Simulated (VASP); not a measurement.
# TeAs2S2 (R-3m) in VASP: settings compared

The runs below take TeAs2S2 through single point, with PBE, HSE06.

Program: VASP 6.6.1. These are calculated values, not measurements. Logs are shortened: lines on timing, memory, paths and dates and some standing lists are left out, and cuts for length are marked.

**1. The cell of the first run**

The structure is trigonal, space group R-3m (No. 166). The conventional cell has a = 3.759 Å, b = 3.759 Å, c = 27.076 Å, α = 90.00°, β = 90.00°, γ = 120.00°. Within 3.3 Å of As (site symmetry 3m) lie 3 S at 2.52 Å and 3 Te at 2.93 Å. Within 3.4 Å of S (site symmetry 3m) lie 3 As at 2.52 Å and 3 S at 3.33 Å. Te (site symmetry -3m) has 6 As at 2.93 Å and 6 Te at 3.76 Å and 6 S at 3.91 Å within 4.0 Å.

**2. Single point, PBE**

Input file INCAR:

```
SYSTEM = TeAs2S2
ALGO = Normal ; EDIFF = 1E-6
ENCUT = 520 ; GGA = PE
ISIF = 2 ; ISMEAR = 0
LASPH = .TRUE. ; LCHARG = .FALSE.
LREAL = .FALSE. ; LUSENCCL = .FALSE.
LWAVE = .FALSE. ; NBANDS = 22
NELM = 100 ; PREC = Accurate
SIGMA = 0.01
```

Input file KPOINTS:

```
k-points
0
G
  6 6 6
  0 0 0
```

Input file POSCAR:

```
TeAs2S2
1.0
    1.8797108042      1.0852515388      9.0251901195
   -1.8797108042      1.0852515388      9.0251901195
    0.0000000000     -2.1705030777      9.0251901195
As S Te
2 2 1
Direct
    0.4058369195      0.4058369195      0.4058369195
    0.5941630805      0.5941630805      0.5941630805
    0.2131932066      0.2131932066      0.2131932066
    0.7868067934      0.7868067934      0.7868067934
    0.0000000000      0.0000000000      0.0000000000
```

Potentials or basis: VASP PAW PBE potentials, release 64 (As, S, Te).

Started as:

```
cat potpaw_PBE.64/As/POTCAR potpaw_PBE.64/S/POTCAR potpaw_PBE.64/Te/POTCAR > POTCAR
mpirun -np 1 vasp_std > vasp.out
```

OUTCAR:

```text
SYSTEM = TeAs2S2
   EDIFF = 1E-6
   ENCUT = 520
   GGA = PE
   ISIF = 2
   ISMEAR = 0
   LASPH = .TRUE.
   LREAL = .FALSE.
   NELM = 100
   PREC = Accurate

 ion  position               nearest neighbor table
   1  0.406  0.406  0.406-   4 2.52   4 2.52   4 2.52   5 2.93   5 2.93   5 2.93
   2  0.594  0.594  0.594-   3 2.52   3 2.52   3 2.52   5 2.93   5 2.93   5 2.93
   3  0.213  0.213  0.213-   2 2.52   2 2.52   2 2.52
   4  0.787  0.787  0.787-   1 2.52   1 2.52   1 2.52
   5  0.000  0.000  0.000-   2 2.93   2 2.93   1 2.93   1 2.93   2 2.93   1 2.93

  LATTYP: Found a trigonal (rhomboedric) cell.
 ALAT       =     9.2825179937
 COS(alpha) =     0.9179874205

  Lattice vectors:

 A1 = (   1.8797108042,   1.0852515388,   9.0251901195)
 A2 = (  -1.8797108042,   1.0852515388,   9.0251901195)
 A3 = (   0.0000000000,  -2.1705030777,   9.0251901195)

Analysis of symmetry for initial positions (statically):
=====================================================================
 Subroutine PRICEL returns:
 Original cell was already a primitive cell.

 Routine SETGRP: Setting up the symmetry group for a
 trigonal (rhombohedral) supercell.

 Subroutine GETGRP returns: Found 12 space group operations
 (whereof 12 operations were pure point group operations)
 out of a pool of 12 trial point group operations.

The static configuration has the point symmetry D_3d.

Analysis of symmetry for dynamics (positions and initial velocities):
=====================================================================
 Subroutine PRICEL returns:
 Original cell was already a primitive cell.

 Routine SETGRP: Setting up the symmetry group for a
 trigonal (rhombohedral) supercell.

 Subroutine GETGRP returns: Found 12 space group operations
 (whereof 12 operations were pure point group operations)
 out of a pool of 12 trial point group operations.

The dynamic configuration has the point symmetry D_3d.

 Subroutine INISYM returns: Found 12 space group operations
 (whereof 12 operations are pure point group operations),
 and found     1 'primitive' translations

----------------------------------------------------------------------------------------

                                     Primitive cell

  volume of cell :     110.4661

  direct lattice vectors                    reciprocal lattice vectors
     1.879710804  1.085251539  9.025190119     0.265998365  0.153574227  0.036933663
    -1.879710804  1.085251539  9.025190119    -0.265998365  0.153574227  0.036933663
     0.000000000 -2.170503078  9.025190119     0.000000000 -0.307148455  0.036933663

  length of vectors
     9.282517994  9.282517994  9.282517994     0.309361065  0.309361065  0.309361065

  position of ions in fractional coordinates (direct lattice)
     0.405836919  0.405836919  0.405836919
     0.594163081  0.594163081  0.594163081
     0.213193207  0.213193207  0.213193207
     0.786806793  0.786806793  0.786806793
     0.000000000  0.000000000  0.000000000

  ion indices of the primitive-cell ions
   primitive index   ion index
                 1           1
                 2           2
                 3           3
                 4           4
                 5           5

----------------------------------------------------------------------------------------

 KPOINTS: k-points

Automatic generation of k-mesh.
 Grid dimensions read from file:
 generate k-points for:    6    6    6

 Generating k-lattice:

  Cartesian coordinates                     Fractional coordinates (reciprocal lattice)
     0.044333061  0.025595705  0.006155611     0.166666667 -0.000000000 -0.000000000
    -0.044333061  0.025595705  0.006155611    -0.000000000  0.166666667 -0.000000000
     0.000000000 -0.051191409  0.006155611    -0.000000000 -0.000000000  0.166666667

  Length of vectors
     0.051560178  0.051560178  0.051560178

  Shift w.r.t. Gamma in fractional coordinates (k-lattice)
     0.000000000  0.000000000  0.000000000

 Subroutine IBZKPT returns following result:
 ===========================================

 Found     32 irreducible k-points:

 Following reciprocal coordinates:
            Coordinates               Weight
  0.000000  0.000000  0.000000      1.000000
  0.166667  0.000000  0.000000      6.000000
  0.333333  0.000000  0.000000      6.000000
  0.500000  0.000000  0.000000      3.000000
  0.166667  0.166667  0.000000      6.000000
  0.333333  0.166667  0.000000     12.000000
[... 16 lines left out ...]
  0.500000  0.500000  0.166667      6.000000
 -0.333333  0.500000  0.166667     12.000000
 [... further k-points ...]
   k-points           NKPTS =     32   k-points in BZ     NKDIM =     32   number of bands    NBANDS=     22
   number of dos      NEDOS =    301   number of ions     NIONS =      5
   total plane-waves  NPLWV = 343000
   dimension x,y,z NGX =    70 NGY =   70 NGZ =   70
   dimension x,y,z NGXF=   140 NGYF=  140 NGZF=  140
   ions per type =               2   2   1
   NGX,Y,Z   is equivalent  to a cutoff of  12.54, 12.54, 12.54 a.u.
   NGXF,Y,Z  is equivalent  to a cutoff of  25.07, 25.07, 25.07 a.u.
 SYSTEM =  TeAs2S2
   PREC   = accura    normal or accurate (medium, high low for compatibility)
   ISTART =      0    job   : 0-new  1-cont  2-samecut
   ICHARG =      2    charge: 1-file 2-atom 10-const
   ISPIN  =      1    spin polarized calculation?
   LNONCOLLINEAR =      F non collinear calculations
   LSORBIT =      F    spin-orbit coupling
   LASPH  =      T    aspherical Exc in radial PAW
   ENCUT  =  520.0 eV  38.22 Ry    6.18 a.u.  17.26 17.26 17.26*2*pi/ulx,y,z
   NELM   =    100;   NELMIN=  2; NELMDL= -5     # of ELM steps
   EDIFF  = 0.1E-05   stopping-criterion for ELM
   LREAL  =      F    real-space projection
   EDIFFG = 0.1E-04   stopping-criterion for IOM
   NSW    =      0    number of steps for IOM
   IBRION =     -1    ionic relax: 0-MD 1-quasi-New 2-CG
   NFREE  =      0    steps in history (QN), initial steepest desc. (CG)
   ISIF   =      2    stress and relaxation
   ISYM   =      2    0-nonsym 1-usesym 2-fastsym
   POTIM  = 0.5000    time-step for ionic-motion
   TEBEG  =    0.0;   TEEND  =   0.0 temperature during run
   PSTRESS=    0.0 pullay stress
   NELECT =      28.0000    total number of electrons
   NUPDOWN=      -1.0000    fix difference up-down
   EMIN   =  10.00;   EMAX   =-10.00  energy-range for DOS
   EFERMI =   0.00;   METHOD = LEGACY
   ISMEAR =     0;   SIGMA  =   0.01  broadening in eV -4-tet -1-fermi 0-gaus
   EFERMI_NEDOS =   21; number of points for ismear=-14 and -15
   IALGO  =     38    algorithm
   IMIX   =      4    mixing-type and parameters
     AMIX     =   0.40;   BMIX     =  1.00
     AMIX_MAG =   1.60;   BMIX_MAG =  1.00
  volume/ion in A,a.u.               =      22.09       149.09
  Fermi-wavevector in a.u.,A,eV,Ry     =   1.036059  1.957868 14.604742  1.073418
  Thomas-Fermi vector in A             =   2.170432
   LORBIT       =      0    0 simple, 1 ext, 2 COOP (PROOUT), +10 PAW based schemes
   GGA     = PE    functional components
   LHFCALC =     F    Hartree Fock is set to
   AEXX    =    0.0000 exact exchange contribution
   IVDW    =     0    specifies the selected vdW correction
   LEPSILON=     F    determine dielectric tensor
   LRPA    =     F    only Hartree local field effects (RPA)
 non-spin polarized calculation
 Gauss-broadening in eV      SIGMA  =   0.01
  energy-cutoff  :      520.00
  volume of cell :      110.47
 maximum number of plane-waves:      2990
 NGX is ok and might be reduce to    70
   NGX = 35   NGY = 35   NGZ = 35

 number of electron      28.0000000 magnetization

 Free energy of the ion-electron system (eV)
  ---------------------------------------------------
  ext. energy  EPLUGINS =         0.00000000
  ---------------------------------------------------
  free energy    TOTEN  =       -20.43871515 eV

  energy without entropy =      -20.43871515  energy(sigma->0) =      -20.43871515

 E-fermi :   5.6335     XC(G=0):  -9.8910

 val. band max:        5.5865426616   @ k =   0.5000   0.5000   0.3333
 cond. band min:       6.4071944204   @ k =   0.5000   0.0000   0.0000
 fundamental gap:      0.8206517588
 Fermi energy:         5.6334720544

 k-point     1 :       0.0000    0.0000    0.0000
  band No.  band energies     occupation
      1      -9.4128      2.00000
      2      -8.7921      2.00000
      3      -6.7703      2.00000
      4      -3.5149      2.00000
      5      -1.9592      2.00000
      6       3.1237      2.00000
[... 14 lines left out ...]
     21      11.1716      0.00000
     22      12.8148      0.00000

 k-point     2 :       0.1667    0.0000    0.0000
  band No.  band energies     occupation
      1      -9.0987      2.00000
      2      -8.5183      2.00000
      3      -6.5198      2.00000
      4      -3.6977      2.00000
      5      -2.2902      2.00000
      6       1.5224      2.00000
[... 14 lines left out ...]
     21      10.9581      0.00000
     22      12.3486      0.00000

 k-point     3 :       0.3333    0.0000    0.0000
  band No.  band energies     occupation
      1      -8.2159      2.00000
      2      -7.7959      2.00000
      3      -5.9426      2.00000
      4      -4.5741      2.00000
      5      -3.3663      2.00000
      6       0.1388      2.00000
[... 14 lines left out ...]
     21      10.5817      0.00000
     22      12.3424      0.00000
[... 476 lines left out ...]
 k-point    23 :       0.5000    0.5000    0.1667
  band No.  band energies     occupation
      1      -8.1239      2.00000
      2      -7.9235      2.00000
      3      -5.9052      2.00000
      4      -4.4591      2.00000
      5      -3.4990      2.00000
      6      -0.0698      2.00000
[... 14 lines left out ...]
     21      10.4188      0.00000
     22      12.0578      0.00000

 k-point    24 :      -0.3333    0.5000    0.1667
  band No.  band energies     occupation
      1      -7.4342      2.00000
      2      -7.2964      2.00000
      3      -5.7505      2.00000
      4      -5.0491      2.00000
      5      -4.2271      2.00000
      6      -0.0161      2.00000
[... 14 lines left out ...]
     21      11.1180      0.00000
     22      12.1369      0.00000

 [... further k-points ...]
[... 5 lines left out ...]
  --------------------------------------------------------------------------------------
  -------------------------------------------------------------------------------------
  Total        1.8812179      1.8812179      2.1094362      0.0000000     -0.0000000      0.0000000
  in kB       27.2847914     27.2847914     30.5948206      0.0000000     -0.0000000      0.0000000
  external PRESSURE =      28.3881344 kB  Pullay stress =       0.0000000 kB

 VOLUME and BASIS-vectors are now :
 -----------------------------------------------------------------------------
  energy-cutoff  :      520.00
  volume of cell :      110.47
      direct lattice vectors                 reciprocal lattice vectors
     1.879710804  1.085251539  9.025190119     0.265998365  0.153574227  0.036933663
    -1.879710804  1.085251539  9.025190119    -0.265998365  0.153574227  0.036933663
     0.000000000 -2.170503078  9.025190119     0.000000000 -0.307148455  0.036933663

 POSITION                                       TOTAL-FORCE (eV/Angst)
 -----------------------------------------------------------------------------------
      0.00000     -0.00000     10.98827         0.000000      0.000000     -0.077045
      0.00000     -0.00000     16.08730         0.000000     -0.000000      0.077045
      0.00000     -0.00000      5.77233         0.000000      0.000000     -0.050433
      0.00000     -0.00000     21.30324         0.000000     -0.000000      0.050433
      0.00000      0.00000      0.00000        -0.000000      0.000000      0.000000
 -----------------------------------------------------------------------------------
    total drift:                                0.000000      0.000000     -0.000000

  FREE ENERGIE OF THE ION-ELECTRON SYSTEM (eV)
  ---------------------------------------------------
  free  energy   TOTEN  =       -20.4387151527 eV

  energy  without entropy=      -20.4387151527  energy(sigma->0) =      -20.43871515
```

Run time: 35 s. Hardware: 1 × NVIDIA H100 80GB with 1 thread of AMD EPYC 7R13 (Zen 3), shared host; peak memory 1.6 GiB.

What came out:

| Item | Value |
| --- | --- |
| Free energy | -20.4387 eV |
| Pressure | 2.8 GPa |
| Largest force | 0.077 eV/Å |
| Band gap on the k mesh | 0.82 eV (least direct gap 0.84 eV) |

Forces in eV/Å, atoms in the order of the input:
```
As   0.000  0.000 -0.077
As   0.000  0.000  0.077
S    0.000  0.000 -0.050
S    0.000  0.000  0.050
Te   0.000  0.000  0.000
```

Stress tensor (GPa, compression positive):
```
2.73 0.00 0.00
0.00 2.73 0.00
0.00 0.00 3.06
```

Caveat: spin-orbit coupling is left out, which moves the levels of the heavy elements.

(Part 1 of 2 ends here.)
